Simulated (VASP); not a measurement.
Runs of VASP 6.6.1 on Be3NF3. It takes space group Pm-3m (No. 221, cubic). The conventional cell has a = 3.679 Å, b = 3.679 Å, c = 3.679 Å, α = 90.00°, β = 90.00°, γ = 90.00°. Be (site symmetry 4/mmm) is surrounded by 2 N at 1.84 Å and 4 F at 1.84 Å. N (site symmetry m-3m) has 6 Be at 1.84 Å as nearest neighbours. F (site symmetry 4/mmm) is surrounded by 4 Be at 1.84 Å. The cell comes from a database or a generator and needn't be the stable form of this composition.

```tsv
task	cell	cutoff (eV)	smearing	gap on the mesh (eV)	pressure (GPa)
single point	Pm-3m, 7.11 Å³/atom	520	gaussian 0.01 eV	6.53	-0.1
single point	Pm-3m, 7.1 Å³/atom	520	gaussian 0.1 eV	6.54	0.2
single point	Pm-3m, 6.29 Å³/atom	520	gaussian 0.1 eV	7.04	(a)
relaxation of cell and atoms	relaxed	600	gaussian 0.1 eV	6.53	0.1
single point	Pm-3m, 7.11 Å³/atom	520	gaussian 0.02 eV	6.53	-0.1
relaxation of cell and atoms	relaxed	600	gaussian 0.02 eV	6.54	0.1
```

Alike in all rows: level PBE; potentials or basis VASP PAW PBE potentials, release 64 (Be, N, F); no spin polarisation; k mesh 6 × 6 × 6.

Task: Estimate the missing entries.

Result: (a) 27.3.

Caveats: so large a pressure means that the cell lies far from this level's equilibrium, or that cutoff or potentials fall short (some runs); the relaxation stopped at its first step, so nothing moved (some runs).

A k mesh can miss the band edges.

Wall time of the runs with 7 atoms in the input: PBE single point (4 runs), 24 to 33 s each; PBE cell relaxation (2 runs), 29 to 44 s each. They ran on one MPI rank of Intel Xeon Platinum 8488C (Sapphire Rapids). Launch command: `mpirun -np 1 vasp_std > vasp.out`. The times give a sense of scale, and aren't a controlled comparison. The hosts were shared with other jobs, which can slow a run.
